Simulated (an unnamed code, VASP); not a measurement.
# TiClO (TiClO monolayer) in two plane-wave programs, part 2 of 3

One calculation is typed for both programs; each brings its own data sets. How far apart do they land? The cell is taken from a series of runs on this material, whose earlier steps may have relaxed, scaled, displaced or heated it; both programs get it as it stands.

VASP 6.6.1 and the unnamed code.

So far: Starting point; the unnamed code: single point, PBEsol, DFT+U, pair 1.

## Step 3: VASP: single point, PBEsol, DFT+U, pair 1

Level of this step: PBEsol, DFT+U (Ti d 2.1 eV), spin-polarised from a ferromagnetic start; plane waves and PAW (Ti_sv, Cl, O) (VASP).

The same cell, functional, mesh and smearing now go to VASP, with its own data sets.

Lines of VASP's logs that name or quote its potential files are left out.

INCAR

```
SYSTEM = TiClO
PREC = Accurate
ENCUT = 520
EDIFF = 1E-06
NELM = 200
ISMEAR = -1
SIGMA = 0.04
LREAL = .FALSE.
ALGO = Normal
GGA = PS
NBANDS = 70
ISPIN = 2
MAGMOM = 0.68 0.68 0.68 0.68 -0 -0 -0 -0 -0.03 -0.03 -0.03 -0.03
LDAU = .TRUE.
LDAUTYPE = 2
LDAUL = 2 -1 -1
LDAUU = 2.1 0 0
LDAUJ = 0 0 0
LDAUPRINT = 1
LASPH = .TRUE.
LMAXMIX = 4
LORBIT = 11
LWAVE = .FALSE.
LCHARG = .FALSE.
ISIF = 2
GGA_COMPAT = .FALSE.
KPAR = 2
```

POSCAR

```
TiClO
1.0
    3.5828000000      0.0000000000      0.0000000000
    0.0000000000      7.5800000000      0.0000000000
    0.0000000000      0.0000000000     20.1392000000
Ti Cl O
4 4 4
Direct
    0.0000000000      0.2500000000      0.5486440000
    0.0000000000      0.7500000000      0.5486440000
    0.5000000000      0.0000000000      0.4513560000
    0.5000000000      0.5000000000      0.4513560000
    0.5000000000      0.2500000000      0.6275920000
    0.5000000000      0.7500000000      0.6275920000
    0.0000000000      0.0000000000      0.3724080000
    0.0000000000      0.5000000000      0.3724080000
    0.5000000000      0.2500000000      0.4740830000
    0.5000000000      0.7500000000      0.4740830000
    0.0000000000      0.0000000000      0.5259170000
    0.0000000000      0.5000000000      0.5259170000
```

KPOINTS

```
Automatic mesh
0
Gamma
8 4 1
0 0 0
```

Potentials, in the order of the species: Ti_sv, Cl and O (PBE family, release 64).

Run with:

```
$ mpirun -np 2 vasp_std
```

Numbers of over 12 decimals in the logs are rounded to 6 here.

Log:

```text
[banner, memory and clock lines left out]
running    2 mpi-ranks, on    1 nodes
 distrk:  each k-point on    1 cores,    2 groups
 distr:  one band on    1 cores,    1 groups

 POSCAR found type information on POSCAR TiClO
 POSCAR found :  3 types and      12 ions
|                                                                             |
|               ----> ADVICE to this user running VASP <----                  |
|                                                                             |
|     You enforced a specific xc type in the INCAR file but a different       |
|     [... a line on the potential file left out ...]
|     I HOPE YOU KNOW WHAT YOU ARE DOING!                                     |
|                                                                             |

 LDA part: xc-table for (Slater+PW92), standard interpolation
 POSCAR, INCAR and KPOINTS ok, starting setup
 FFT: planning ... GRIDC
 FFT: planning ... GRID_SOFT
 FFT: planning ... GRID
 WAVECAR not read
 entering main loop
       N       E                     dE             d eps       ncg     rms          rms(c)
DAV:   1     0.118577175511E+04    0.11858E+04   -0.46118E+04  4752   0.125E+03
DAV:   2     0.819406216606E+02   -0.11038E+04   -0.10681E+04  5360   0.369E+02
DAV:   3    -0.857445464831E+02   -0.16769E+03   -0.16590E+03  5494   0.147E+02
DAV:   4    -0.100760770359E+03   -0.15016E+02   -0.14925E+02  6928   0.419E+01
DAV:   5    -0.102213058380E+03   -0.14523E+01   -0.14510E+01  6432   0.900E+00    0.316E+01
DAV:   6    -0.834329964972E+02    0.18780E+02   -0.90815E+01  6244   0.556E+01    0.139E+01
DAV:   7    -0.841313346508E+02   -0.69834E+00   -0.14518E+01  5460   0.180E+01    0.967E+00
DAV:   8    -0.844848201869E+02   -0.35349E+00   -0.15369E+00  5110   0.552E+00    0.545E+00
DAV:   9    -0.844412505572E+02    0.43570E-01   -0.33473E-01  5280   0.366E+00    0.206E+00
DAV:  10    -0.844510171579E+02   -0.97666E-02   -0.95646E-02  5544   0.149E+00    0.112E+00
DAV:  11    -0.845038932216E+02   -0.52876E-01   -0.22992E-02  5512   0.733E-01    0.473E-01
DAV:  12    -0.845801987297E+02   -0.76306E-01   -0.13902E-02  5344   0.371E-01    0.340E-01
DAV:  13    -0.846519883717E+02   -0.71790E-01   -0.10417E-02  5140   0.274E-01    0.240E-01
DAV:  14    -0.847064957772E+02   -0.54507E-01   -0.58378E-03  5336   0.163E-01    0.178E-01
[...]
DAV:  21    -0.848129941001E+02   -0.10902E-03   -0.77687E-06  4074   0.549E-03    0.202E-03
DAV:  22    -0.848130484335E+02   -0.54333E-04   -0.28562E-06  4038   0.345E-03    0.916E-04
DAV:  23    -0.848130779912E+02   -0.29558E-04   -0.11023E-06  3688   0.203E-03    0.697E-04
DAV:  24    -0.848130966924E+02   -0.18701E-04   -0.69695E-07  3484   0.146E-03    0.444E-04
DAV:  25    -0.848131073002E+02   -0.10608E-04   -0.45633E-07  3354   0.118E-03    0.207E-04
DAV:  26    -0.848131106688E+02   -0.33686E-05   -0.15194E-07  3086   0.730E-04    0.120E-04
DAV:  27    -0.848131124757E+02   -0.18068E-05   -0.11175E-07  3016   0.548E-04    0.562E-05
DAV:  28    -0.848131132772E+02   -0.80148E-06   -0.67356E-08  2932   0.425E-04
   1 F= -.84813113E+02 E0= -.84813107E+02  d E =-.133147E-04  mag=     4.0000
```

OUTCAR, selected parts (step 3):

```text
ion  position               nearest neighbor table
   1  0.000  0.250  0.549-  11 1.95  12 1.95   9 2.34   9 2.34   5 2.40   5 2.40
   2  0.000  0.750  0.549-  11 1.95  12 1.95  10 2.34  10 2.34   6 2.40   6 2.40
   3  0.500  0.000  0.451-   9 1.95  10 1.95  11 2.34  11 2.34   7 2.40   7 2.40
   4  0.500  0.500  0.451-   9 1.95  10 1.95  12 2.34  12 2.34   8 2.40   8 2.40
   5  0.500  0.250  0.628-   1 2.40   1 2.40
   6  0.500  0.750  0.628-   2 2.40   2 2.40
   7  0.000  0.000  0.372-   3 2.40   3 2.40
   8  0.000  0.500  0.372-   4 2.40   4 2.40
   9  0.500  0.250  0.474-   3 1.95   4 1.95   1 2.34   1 2.34
  10  0.500  0.750  0.474-   3 1.95   4 1.95   2 2.34   2 2.34
  11  0.000  0.000  0.526-   1 1.95   2 1.95   3 2.34   3 2.34
  12  0.000  0.500  0.526-   1 1.95   2 1.95   4 2.34   4 2.34

  LATTYP: Found a simple orthorhombic cell.
 ALAT       =     3.5828000000
 B/A-ratio  =     2.1156637267
 C/A-ratio  =     5.6210784861

 Subroutine GETGRP returns: Found  8 space group operations
 (whereof  4 operations were pure point group operations)

The static configuration has the point symmetry C_2v.
 The point group associated with its full space group is D_2h.

 Found     15 irreducible k-points:

   k-points           NKPTS =     15   k-points in BZ     NKDIM =     15   number of bands    NBANDS=     70

   dimension x,y,z NGX =    28 NGY =   56 NGZ =  150
   dimension x,y,z NGXF=    56 NGYF=  112 NGZF=  300

   ENCUT  =  520.0 eV  38.22 Ry    6.18 a.u.   6.66 14.09 37.45*2*pi/ulx,y,z

   NELECT =     100.0000    total number of electrons

 k-points in reciprocal lattice and weights: Automatic mesh
   0.00000000  0.00000000  0.00000000       0.031
   0.12500000  0.00000000  0.00000000       0.062
   0.25000000  0.00000000  0.00000000       0.062
   0.37500000  0.00000000  0.00000000       0.062
   0.50000000  0.00000000  0.00000000       0.031
   0.00000000  0.25000000  0.00000000       0.062
   0.12500000  0.25000000  0.00000000       0.125
   0.25000000  0.25000000  0.00000000       0.125
   0.37500000  0.25000000  0.00000000       0.125
[...]
0.37500000  0.50000000  0.00000000       0.062
   0.50000000  0.50000000  0.00000000       0.031

atom =   1  type =  1  l = 2

 onsite density matrix

spin component  1

  0.0722  0.0000 -0.0000 -0.0000  0.0000
  0.0000  0.0931 -0.0000  0.0000  0.0000
 -0.0000 -0.0000  0.7257 -0.0000 -0.2441
 -0.0000  0.0000 -0.0000  0.1335  0.0000
  0.0000  0.0000 -0.2441  0.0000  0.3282

spin component  2

  0.0622  0.0000  0.0000  0.0000 -0.0000
  0.0000  0.0775  0.0000 -0.0000 -0.0000
  0.0000  0.0000  0.0542  0.0000  0.0619
  0.0000 -0.0000  0.0000  0.1173 -0.0000
 -0.0000 -0.0000  0.0619 -0.0000  0.1547

 occupancies and eigenvectors

  o =  0.0247  v =  0.0000  0.0000  0.0000  0.0000  0.0000  0.0000  0.0000 -0.9030  0.0000  0.4297      0.0000  0.0000  0.0000  0.0000  0.0000  0.0000  0.0000  0.0000  0.0000  0.0000
  o =  0.0622  v =  0.0000  0.0000  0.0000  0.0000  0.0000  1.0000  0.0000  0.0000  0.0000  0.0000      0.0000  0.0000  0.0000  0.0000  0.0000  0.0000  0.0000  0.0000  0.0000  0.0000
  o =  0.0722  v =  1.0000  0.0000  0.0000  0.0000  0.0000  0.0000  0.0000  0.0000  0.0000  0.0000      0.0000  0.0000  0.0000  0.0000  0.0000  0.0000  0.0000  0.0000  0.0000  0.0000
  o =  0.0775  v =  0.0000  0.0000  0.0000  0.0000  0.0000  0.0000 -1.0000 -0.0000  0.0000  0.0000      0.0000  0.0000  0.0000  0.0000  0.0000  0.0000  0.0000  0.0000  0.0000  0.0000
  o =  0.0931  v =  0.0000 -1.0000  0.0000  0.0000  0.0000  0.0000  0.0000  0.0000  0.0000  0.0000      0.0000  0.0000  0.0000  0.0000  0.0000  0.0000  0.0000  0.0000  0.0000  0.0000
  o =  0.1173  v =  0.0000  0.0000  0.0000  0.0000  0.0000  0.0000  0.0000  0.0000  1.0000  0.0000      0.0000  0.0000  0.0000  0.0000  0.0000  0.0000  0.0000  0.0000  0.0000  0.0000
  o =  0.1335  v =  0.0000 -0.0000 -0.0000 -1.0000  0.0000  0.0000  0.0000  0.0000  0.0000  0.0000      0.0000  0.0000  0.0000  0.0000  0.0000  0.0000  0.0000  0.0000  0.0000  0.0000
  o =  0.1842  v =  0.0000  0.0000  0.0000  0.0000  0.0000  0.0000 -0.0000 -0.4297  0.0000 -0.9030      0.0000  0.0000  0.0000  0.0000  0.0000  0.0000  0.0000  0.0000  0.0000  0.0000
  o =  0.2122  v =  0.0000  0.0000  0.4294  0.0000  0.9031  0.0000  0.0000  0.0000  0.0000  0.0000      0.0000  0.0000  0.0000  0.0000  0.0000  0.0000  0.0000  0.0000  0.0000  0.0000
  o =  0.8417  v =  0.0000 -0.0000 -0.9031  0.0000  0.4294  0.0000  0.0000  0.0000  0.0000  0.0000      0.0000  0.0000  0.0000  0.0000  0.0000  0.0000  0.0000  0.0000  0.0000  0.0000

atom =   2  type =  1  l = 2

 onsite density matrix

spin component  1

  0.0722  0.0000  0.0000 -0.0000 -0.0000
  0.0000  0.0931 -0.0000  0.0000  0.0000
  0.0000 -0.0000  0.7257 -0.0000 -0.2441
 -0.0000  0.0000 -0.0000  0.1335  0.0000
[...]
o =  0.1842  v =  0.0000  0.0000  0.0000  0.0000  0.0000  0.0000  0.0000 -0.4297 -0.0000 -0.9030      0.0000  0.0000  0.0000  0.0000  0.0000  0.0000  0.0000  0.0000  0.0000  0.0000
  o =  0.2122  v =  0.0000  0.0000  0.4294 -0.0000  0.9031  0.0000  0.0000  0.0000  0.0000  0.0000      0.0000  0.0000  0.0000  0.0000  0.0000  0.0000  0.0000  0.0000  0.0000  0.0000
  o =  0.8417  v =  0.0000  0.0000 -0.9031 -0.0000  0.4294  0.0000  0.0000  0.0000  0.0000  0.0000      0.0000  0.0000  0.0000  0.0000  0.0000  0.0000  0.0000  0.0000  0.0000  0.0000

 average (electrostatic) potential at core
       1 -83.2666       2 -83.2666       3 -83.2666       4 -83.2666       5 -97.7893
       6 -97.7893       7 -97.7893       8 -97.7893       9 -77.5331      10 -77.5331
      11 -77.5331      12 -77.5331

 E-fermi :  -1.3156

 spin component 1
 k-point     1 :       0.0000    0.0000    0.0000
  band No.  band energies     occupation
    ...
     48      -4.5119      1.00000
     49      -2.3045      1.00000
     50      -2.3045      1.00000
     51      -2.2444      1.00000
     52      -2.0728      1.00000
     53      -0.9921      0.00031
     54      -0.1282      0.00000
     55       0.4600      0.00000
     56       0.4600      0.00000
     57       0.4750      0.00000
    ...

 k-point     2 :       0.1250    0.0000    0.0000
  band No.  band energies     occupation
    ...
     48      -4.7605      1.00000
     49      -2.1546      1.00000
     50      -2.1546      1.00000
     51      -2.1038      1.00000
     52      -1.9397      1.00000
     53      -0.9394      0.00008
     54      -0.1758      0.00000
     55       0.3788      0.00000
     56       0.3788      0.00000
     57       0.4766      0.00000
    ...

 k-point     3 :       0.2500    0.0000    0.0000
  band No.  band energies     occupation
    ...
     48      -4.7022      1.00000
     49      -1.9326      1.00000
     50      -1.9326      1.00000
     51      -1.8829      1.00000
     52      -1.7889      0.99999
     53      -0.7934      0.00000
     54      -0.2807      0.00000
     55       0.2006      0.00000
     56       0.2006      0.00000
     57       0.4357      0.00000
    ...

 k-point     4 :       0.3750    0.0000    0.0000
  band No.  band energies     occupation
    ...
     48      -4.6362      1.00000
     49      -1.8264      1.00000
     50      -1.8264      1.00000
     51      -1.7801      0.99999
     52      -1.7610      0.99999
     53      -0.5992      0.00000
     54      -0.3737      0.00000
     55      -0.0269      0.00000
     56      -0.0269      0.00000
     57       0.2762      0.00000
    ...

 k-point     5 :       0.5000    0.0000    0.0000
  band No.  band energies     occupation
    ...
     48      -4.6124      1.00000
     49      -1.7981      0.99999
     50      -1.7981      0.99999
     51      -1.7709      0.99999
     52      -1.7709      0.99999
     53      -0.4507      0.00000
     54      -0.4507      0.00000
     55      -0.1371      0.00000
     56      -0.1371      0.00000
     57       0.2634      0.00000
    ...

 k-point     6 :       0.0000    0.2500    0.0000
  band No.  band energies     occupation
    ...
     48      -4.5304      1.00000
     49      -2.3030      1.00000
     50      -2.2369      1.00000
     51      -2.2165      1.00000
     52      -2.0929      1.00000
     53      -0.7041      0.00000
     54      -0.0517      0.00000
     55       0.2324      0.00000
     56       0.3301      0.00000
     57       0.3513      0.00000
    ...

  Total       -4.9195849     -1.1997823     -1.3651270      0.0000000      0.0000000      0.0000000
  in kB      -14.4113629     -3.5146254     -3.9989840      0.0000000      0.0000000      0.0000000
  external PRESSURE =      -7.3083241 kB  Pullay stress =       0.0000000 kB

  energy-cutoff  :      520.00
  volume of cell :      546.93
      direct lattice vectors                 reciprocal lattice vectors
     3.582800000  0.000000000  0.000000000     0.279111310  0.000000000  0.000000000
     0.000000000  7.580000000  0.000000000     0.000000000  0.131926121  0.000000000
     0.000000000  0.000000000 20.139200000     0.000000000  0.000000000  0.049654405

 POSITION                                       TOTAL-FORCE (eV/Angst)
 -----------------------------------------------------------------------------------
      0.00000      1.89500     11.04925        -0.000000     -0.000000     -0.677333
      0.00000      5.68500     11.04925        -0.000000     -0.000000     -0.677333
      1.79140      0.00000      9.08995         0.000000      0.000000      0.677333
      1.79140      3.79000      9.08995         0.000000      0.000000      0.677333
      1.79140      1.89500     12.63920        -0.000000     -0.000000      0.274340
      1.79140      5.68500     12.63920        -0.000000      0.000000      0.274340
      0.00000      0.00000      7.50000        -0.000000     -0.000000     -0.274340
      0.00000      3.79000      7.50000        -0.000000      0.000000     -0.274340
      1.79140      1.89500      9.54765        -0.000000      0.000000      0.650532
      1.79140      5.68500      9.54765        -0.000000     -0.000000      0.650532
      0.00000      0.00000     10.59155         0.000000      0.000000     -0.650532
      0.00000      3.79000     10.59155         0.000000      0.000000     -0.650532
 -----------------------------------------------------------------------------------
    total drift:                                0.000000      0.000000     -0.000000

  FREE ENERGIE OF THE ION-ELECTRON SYSTEM (eV)
  ---------------------------------------------------
  free  energy   TOTEN  =       -84.8131132772 eV

  energy  without entropy=      -84.8130999625  energy(sigma->0) =      -84.81310662

 total charge
# of ion       s       p       d       tot
------------------------------------------
    1        2.170   6.171   1.796  10.137
    2        2.170   6.171   1.796  10.137
    3        2.170   6.171   1.796  10.137
    4        2.170   6.171   1.796  10.137
    5        1.588   3.537   0.000   5.125
    6        1.588   3.537   0.000   5.125
    7        1.588   3.537   0.000   5.125
    8        1.588   3.537   0.000   5.125
    9        1.558   3.480   0.000   5.038
   10        1.558   3.480   0.000   5.038
   11        1.558   3.480   0.000   5.038
   12        1.558   3.480   0.000   5.038
--------------------------------------------------
tot         21.267  52.749   7.183  81.199

 magnetization (x)
# of ion       s       p       d       tot
------------------------------------------
    1        0.009   0.007   0.882   0.898
    2        0.009   0.007   0.882   0.898
    3        0.009   0.007   0.882   0.898
    4        0.009   0.007   0.882   0.898
    5       -0.000  -0.010   0.000  -0.011
    6       -0.000  -0.010   0.000  -0.011
    7       -0.000  -0.010   0.000  -0.011
    8       -0.000  -0.010   0.000  -0.011
    9       -0.001  -0.024   0.000  -0.025
   10       -0.001  -0.024   0.000  -0.025
   11       -0.001  -0.024   0.000  -0.025
   12       -0.001  -0.024   0.000  -0.025
--------------------------------------------------
tot          0.029  -0.108   3.530   3.451

[... 6 further parts left out ...]
```

The magnetic state follows from one typed start and may not be the lowest.

## Step 4: Side by side

Known differences besides the potentials themselves: VASP starts from the moments at which the unnamed code ended; U acts on the PAW sphere in VASP and on atomic orbitals in the unnamed code, so only states and trends compare; the cutoff is 420 eV in the unnamed code and 520 eV in VASP; the unnamed code makes its cores anew for this functional, VASP keeps those of its PBE data sets; site moments are counted in spheres of each program's own size. Total energies have different zeros and are not compared.

The two programs side by side:

```
          quantity  unnamed  VASP  difference
 total moment (μB)    4.00  4.00        0.00
moment on Ti1 (μB)    0.68  0.90       -0.22
moment on Ti2 (μB)    0.68  0.90       -0.22
moment on Ti3 (μB)    0.68  0.90       -0.22
moment on Ti4 (μB)    0.68  0.90       -0.22
```

Where the cell holds vacuum, a pressure given here is an average over it and none of the material.

## Step 5: unnamed code: single point, PBEsol, DFT+U, pair 2

A single point takes one fixed geometry, so differences don't come from the geometry; what else differs is listed under the comparison.

The cell is taken from a series of runs on this material, whose earlier steps may have relaxed, scaled, displaced or heated it; both programs get it as it stands.

input.yaml

```yaml
crystal:
  lattice:
    - [3.5828, 0.0, 0.0]
    - [0.0, 7.58, 0.0]
    - [0.0, 0.0, 20.1392]
  atoms:
    - { symbol: Ti, position: [0.0, 0.25, 0.548644], spin: 1.0 }
    - { symbol: Ti, position: [0.0, 0.75, 0.548644], spin: -1.0 }
    - { symbol: Ti, position: [0.5, 0.0, 0.451356], spin: 1.0 }
    - { symbol: Ti, position: [0.5, 0.5, 0.451356], spin: -1.0 }
    - { symbol: Cl, position: [0.5, 0.25, 0.627592] }
    - { symbol: Cl, position: [0.5, 0.75, 0.627592] }
    - { symbol: O, position: [0.5, 0.25, 0.474083] }
    - { symbol: O, position: [0.5, 0.75, 0.474083] }
    - { symbol: O, position: [0.0, 0.0, 0.525917] }
    - { symbol: O, position: [0.0, 0.5, 0.525917] }
    - { symbol: Cl, position: [0.0, 0.0, 0.372408] }
    - { symbol: Cl, position: [0.0, 0.5, 0.372408] }
magnetization:
  spin_polarized: true
kpoints:
  mp_grid: { grid: [8, 4, 1] }
hamiltonian:
  xc: pbesol
  hubbard:
    sites:
      - { species: Ti, l: d, u_eff: 2.1 }
      - { site: 0, l: d, u_eff: 2.1, starting_ns: [{ spin: up, occupation_matrix: ti1_major }, { spin: down, occupation_matrix: ti1_minor }] }
      - { site: 1, l: d, u_eff: 2.1, starting_ns: [{ spin: up, occupation_matrix: ti1_minor }, { spin: down, occupation_matrix: ti1_major }] }
      - { site: 2, l: d, u_eff: 2.1, starting_ns: [{ spin: up, occupation_matrix: ti2_major }, { spin: down, occupation_matrix: ti2_minor }] }
      - { site: 3, l: d, u_eff: 2.1, starting_ns: [{ spin: up, occupation_matrix: ti2_minor }, { spin: down, occupation_matrix: ti2_major }] }
    projectors: ortho-atomic
    occupation_matrices:
      ti1_major:
        matrix:
          - [0.848, 0.0, 0.0, -0.28, 0.0]
          - [0.0, 0.199, 0.0, 0.0, 0.0]
          - [0.0, 0.0, 0.142, 0.0, 0.0]
          - [-0.28, 0.0, 0.0, 0.397, 0.0]
          - [0.0, 0.0, 0.0, 0.0, 0.127]
      ti1_minor:
        matrix:
          - [0.086, 0.0, 0.0, 0.067, 0.0]
          - [0.0, 0.179, 0.0, 0.0, 0.0]
          - [0.0, 0.0, 0.121, 0.0, 0.0]
          - [0.067, 0.0, 0.0, 0.199, 0.0]
          - [0.0, 0.0, 0.0, 0.0, 0.112]
      ti2_major:
        matrix:
          - [0.848, 0.0, 0.0, -0.28, 0.0]
          - [0.0, 0.199, 0.0, 0.0, 0.0]
          - [0.0, 0.0, 0.142, 0.0, 0.0]
          - [-0.28, 0.0, 0.0, 0.397, 0.0]
          - [0.0, 0.0, 0.0, 0.0, 0.127]
      ti2_minor:
        matrix:
          - [0.086, 0.0, 0.0, 0.067, 0.0]
          - [0.0, 0.179, 0.0, 0.0, 0.0]
          - [0.0, 0.0, 0.121, 0.0, 0.0]
          - [0.067, 0.0, 0.0, 0.199, 0.0]
          - [0.0, 0.0, 0.0, 0.0, 0.112]
scf:
  occupations: { method: fermi_dirac, width: 0.04 }
output:
  eigenvalues: true
```

Run with:

```
$ dft run input.yaml --threads 4 --pin off --max-ram 8192MiB --backend cpu --events-out ev --progress --plain --runs-dir out
```

Log:

```text
[...]
Crystal: 12 atoms, lattice volume = 546.933 Å³
Basis set: ecut = 420 eV, 10585 PW (Γ)
Bands: 64, of which v1, the nominal top of the filled ones, is band 50 counted from 1 (49 counted from 0)
Symmetry: 4 space group operations
[...]
k-points: 15 of 32
[...]
Starting moments: Σ|m| = 4 μB on 4 of 12 sites
[...]
k-point 1 ↑: bands = [... 46 lower, -3.5768, -3.4988, -1.5752, -1.5493, 0.4887, 1.0452, 1.1873, 1.2813, ... 10 higher]
  k-point 2 ↑: bands = [... 46 lower, -3.4580, -3.4213, -1.5407, -1.5332, 0.8739, 1.0352, 1.0418, 1.1180, ... 10 higher]
  k-point 14 ↓: bands = [... 46 lower, -3.6689, -3.6689, -1.1509, -1.1509, 0.7104, 0.7104, 0.9649, 0.9649, ... 10 higher]
Occupation matrices written to <dir>
[key lines of the parts left out:]
SCF converged after 18 iterations
Magnetization: 0.0000 μB (50.0000 up, 50.0000 down)
Free energy (F): -16393.755461 eV
Fermi energy:    -0.399908 eV
```

Run time: 16 s. Hardware: 4 threads of Arm Neoverse V1, shared host; peak memory 1.8 GiB.

(Part 2 of 3 ends here.)

[Lines on the potential files, build, host, timing and source positions are cut from VASP's logs without a mark.]

[Logs are printed without paths, hosts, clocks, repeated set-up lines and the standing remarks that a program may print on its own settings, such as how far it seeks lower states.]

[Hosts, paths, dates, database ids (printed as entryN), source tags and the programs' standing remarks are cut or masked in the printed files.]

[VASP runs that did not converge can be left out without a line of their own.]
